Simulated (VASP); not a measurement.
Calculation: r2SCAN meta-GGA, VASP's PBE PAW potentials (set 64) (plane waves; VASP 6.6.1).

Input for VASP

**POSCAR**
```
Ca atom
1
   12.0000000000     0.0000000000     0.0000000000
    0.0000000000    12.5000000000     0.0000000000
    0.0000000000     0.0000000000    13.0000000000
Ca
1
Direct
  0.0000000000   0.0000000000   0.0000000000
```

### INCAR
```
SYSTEM = Ca atom
PREC = Normal; ENCUT = 520; LREAL = F
LASPH = T; ISYM = 0
EDIFF = 1E-6; NELM = 200; ALGO = All
LMIXTAU = T
ISMEAR = 0; SIGMA = 0.01
METAGGA = R2SCAN
ISPIN = 2; MAGMOM = 0; NUPDOWN = 0
LWAVE = F; LCHARG = F; LORBIT = 10
```

### KPOINTS
```
Automatic mesh
0
Gamma
1 1 1
0 0 0
```

POTCAR, in this order: Ca_sv (PBE.64 set). Program: vasp_gam. Read from the step before: WAVECAR.

Output

### OSZICAR
```
       N       E                     dE             d eps       ncg     rms           ort
SDA:   1    -0.493918901298E+01   -0.49392E+01    0.00000E+00     9   0.465E-01   0.000E+00
CGA:   2    -0.495719682667E+01   -0.18008E-01   -0.17979E-01     9   0.279E-01   0.159E-03
CGA:   3    -0.496100857319E+01   -0.38117E-02   -0.38189E-02     9   0.344E-02   0.930E-04
CGA:   4    -0.496160896415E+01   -0.60039E-03   -0.60285E-03     9   0.226E-02   0.456E-04
CGA:   5    -0.496207146697E+01   -0.46250E-03   -0.46270E-03     9   0.141E-02   0.671E-04
CGA:   6    -0.496245075296E+01   -0.37929E-03   -0.37705E-03     9   0.104E-02   0.314E-04
CGA:   7    -0.496270110175E+01   -0.25035E-03   -0.24960E-03     9   0.578E-03   0.235E-04
CGA:   8    -0.496283796689E+01   -0.13687E-03   -0.13637E-03     9   0.217E-03   0.340E-04
CGA:   9    -0.496288321046E+01   -0.45244E-04   -0.45633E-04     9   0.584E-04   0.211E-04
CGA:  10    -0.496289892433E+01   -0.15714E-04   -0.15835E-04     9   0.218E-04  -0.291E-05
CGA:  11    -0.496290351320E+01   -0.45889E-05   -0.45887E-05     9   0.634E-05  -0.177E-06
SDA:  12    -0.496290473560E+01   -0.12224E-05   -0.12639E-05     9   0.266E-05   0.234E-05
SDA:  13    -0.496290551869E+01   -0.78309E-06   -0.14177E-05     9   0.467E-05  -0.136E-05
CGA:  14    -0.496290662364E+01   -0.11049E-05   -0.10318E-05     9   0.109E-05  -0.106E-05
CGA:  15    -0.496290723935E+01   -0.61571E-06   -0.60906E-06     9   0.603E-06   0.618E-07
   1 F= -.49629072E+01 E0= -.49629072E+01  d E =-.108603E-21  mag=     0.0000
```

File OUTCAR:
```
------------------------ aborting loop because EDIFF is reached ----------------------------------------
  FORCE on cell =-STRESS in cart. coord.  units (eV):
  Direction    XX          YY          ZZ          XY          YZ          ZX
  --------------------------------------------------------------------------------------
  Total       -0.0328675     -0.0277432     -0.0223730     -0.0000019     -0.0000099     -0.0000104
  in kB       -0.0270049     -0.0227946     -0.0183823     -0.0000016     -0.0000081     -0.0000086
  external PRESSURE =      -0.0227273 kB  Pullay stress =       0.0000000 kB
  volume of cell :     1950.00
      direct lattice vectors                 reciprocal lattice vectors
    12.000000000  0.000000000  0.000000000     0.083333333  0.000000000  0.000000000
     0.000000000 12.500000000  0.000000000     0.000000000  0.080000000  0.000000000
     0.000000000  0.000000000 13.000000000     0.000000000  0.000000000  0.076923077
 POSITION                                       TOTAL-FORCE (eV/Angst)
 -----------------------------------------------------------------------------------
      0.00000      0.00000      0.00000         0.000008      0.000004      0.000003
 -----------------------------------------------------------------------------------
    total drift:                                0.000008      0.000004      0.000003
  FREE ENERGIE OF THE ION-ELECTRON SYSTEM (eV)
  ---------------------------------------------------
  free  energy   TOTEN  =        -4.9629072393 eV

  energy  without entropy=       -4.9629072393  energy(sigma->0) =       -4.96290724

 total charge

# of ion       s       p       d       tot
------------------------------------------
    1        2.171   5.794   0.000   7.965

 magnetization (x)

# of ion       s       p       d       tot
------------------------------------------
    1        0.000  -0.000   0.000   0.000
```
(Selected blocks of OUTCAR.)

The atom is in its closed-shell singlet ground state (4s²).

The cell is a free atom in a box.
